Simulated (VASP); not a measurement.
The system is NaCuSe2.

```
Na Cu Se
1.0
     4.59838    0.00000    0.00000
    -2.29919    3.98231    0.00000
     0.00000    0.00000    5.81857
Na Cu Se
1 1 2
Direct
  0.00000 0.00000 0.50000
  0.00000 0.00000 0.00000
  0.33333 0.66667 0.50000
  0.66667 0.33333 0.50000
```

The cell was built by a generator and needn't be a form met in nature.

* Program: VASP 6.6.1
* Task: relaxation of cell and atoms
* Functional: PBE
* Potentials or basis: VASP PAW PBE potentials, release 64 (Na_pv, Cu, Se)
* Cutoff: 600 eV
* k mesh: 7 × 7 × 5
* Occupations: gaussian, width 0.05 eV
* Spin: no spin polarisation

At the start: pressure 7.2 GPa; volume 26.64 Å³/atom.

Task: Where does the relaxation end?

Result: Over 15 steps the energy falls by 180.1 meV/atom and the volume is 29.31 Å³/atom (+10.0 %); space group P6/mmm (No. 191, to 0.05 Å).

The path:
| step | energy change (eV) | largest force (eV/Å) | pressure (GPa) | volume (Å³) |
| --- | --- | --- | --- | --- |
| 1 | 0.0000 | 0.0000 | 7.15 | 106.55 |
| 2 | -0.6775 | 0.0000 | -0.34 | 125.52 |
| 3 | -0.6782 | 0.0000 | -0.61 | 126.49 |
| 4 | -0.6782 | 0.0000 | -0.51 | 126.08 |
| 5 | -0.6929 | 0.0000 | -0.43 | 124.32 |
| 6 | -0.7144 | 0.0000 | -0.30 | 120.61 |
| 7 | -0.7016 | 0.0000 | 0.64 | 113.20 |
| 8 | -0.7195 | 0.0000 | -0.16 | 118.56 |
| 9 | -0.7200 | 0.0000 | -0.15 | 117.91 |
| 10 | -0.7200 | 0.0000 | -0.12 | 117.75 |
| 11 | -0.7202 | 0.0000 | 0.08 | 116.96 |
| 12 | -0.7203 | 0.0000 | 0.03 | 117.20 |
| 13 | -0.7203 | 0.0000 | 0.00 | 117.28 |
| 14 | -0.7203 | 0.0000 | -0.02 | 117.26 |
| 15 | -0.7203 | 0.0000 | 0.00 | 117.23 |

Final structure:
```cif
data_structure
_symmetry_space_group_name_H-M 'P 1'
_symmetry_Int_Tables_number 1
_cell_length_a 5.0281
_cell_length_b 5.0281
_cell_length_c 5.3544
_cell_angle_alpha 90.000
_cell_angle_beta 90.000
_cell_angle_gamma 120.000
_cell_volume 117.23
loop_
_atom_site_label
_atom_site_type_symbol
_atom_site_fract_x
_atom_site_fract_y
_atom_site_fract_z
_atom_site_occupancy
Na1 Na 0.00000 0.00000 0.50000 1
Cu1 Cu 0.00000 0.00000 0.00000 1
Se1 Se 0.33333 0.66667 0.50000 1
Se2 Se 0.66667 0.33333 0.50000 1
```

Caveat: the run has no spin polarisation.

Cost: the PBE cell relaxation behind this (4 atoms in its input) took 9.8 min of wall time on one MPI rank of Intel Xeon Platinum 8175M (Skylake/Cascade Lake). Command: `mpirun -np 1 vasp_std > vasp.out`. The host was shared with other jobs.
